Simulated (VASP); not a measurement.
These are LDA (Ceperley-Alder, Perdew-Zunger), VASP's LDA PAW potentials (set 64) (plane waves; VASP) values and carry that method's errors.

A VASP calculation is set up with these files.

KPOINTS:
```
Automatic mesh
0
Gamma
11 11 11
0 0 0
```

**INCAR**
```
ALGO=Normal
EDIFF=1E-8
ENCUT=520
ISMEAR=0
LASPH=.True.
LCHARG=.False.
LEPSILON=.True.
LREAL=.False.
LWAVE=.False.
NELM=100
PREC=Accurate
SIGMA=0.01
SYSTEM=MgO
```

POSCAR:
```
MgO
2.9699530
  0.0000000000   0.7071068036   0.7071068036
  0.7071068036   0.0000000000   0.7071068036
  0.7071068036   0.7071068036   0.0000000000
Mg O
1 1
direct
  0.0000000000   0.0000000000   0.0000000000
  0.5000000000   0.5000000000   0.5000000000
```

POTCAR, in this order: Mg O (LDA.64 set). Program: vasp_std.

The run wrote:

**OUTCAR**
```


 HEAD OF MICROSCOPIC STATIC DIELECTRIC TENSOR (INDEPENDENT PARTICLE, excluding Hartree and local field effects)
 ------------------------------------------------------
           3.255333     0.000000    -0.000000
           0.000000     3.255333     0.000000
          -0.000000     0.000000     3.255333
 ------------------------------------------------------

 MACROSCOPIC STATIC DIELECTRIC TENSOR (including local field effects in DFT)
 ------------------------------------------------------
           3.138671     0.000000     0.000000
           0.000000     3.138671    -0.000000
           0.000000     0.000000     3.138671
 ------------------------------------------------------

 PIEZOELECTRIC TENSOR (including local field effects)  for field in x, y, z        (e  Angst)
          XX          YY          ZZ          XY          YZ          ZX
  --------------------------------------------------------------------------------
  x     0.00000     0.00000     0.00000     0.00000     0.00000     0.00000
  y     0.00000     0.00000     0.00000     0.00000     0.00000     0.00000
  z     0.00000     0.00000     0.00000     0.00000     0.00000     0.00000

 PIEZOELECTRIC TENSOR (including local field effects)  for field in x, y, z        (C/m^2)
          XX          YY          ZZ          XY          YZ          ZX
  --------------------------------------------------------------------------------
  x     0.00000     0.00000     0.00000     0.00000     0.00000     0.00000
  y     0.00000     0.00000     0.00000     0.00000     0.00000     0.00000
  z     0.00000     0.00000     0.00000     0.00000     0.00000     0.00000

 BORN EFFECTIVE CHARGES (including local field effects) (in |e|, cummulative output)
 ---------------------------------------------------------------------------------
 ion    1
    1     1.96487     0.00000    -0.00000
    2    -0.00000     1.96487    -0.00000
    3     0.00000    -0.00000     1.96487
 ion    2
    1    -1.96487    -0.00000     0.00000
    2     0.00000    -1.96487     0.00000
    3     0.00000     0.00000    -1.96487
```
(Selected blocks of OUTCAR.)

The compound is MgO in the rock salt structure. This cell is one point of a volume scan, at 1.04 of the reference volume.
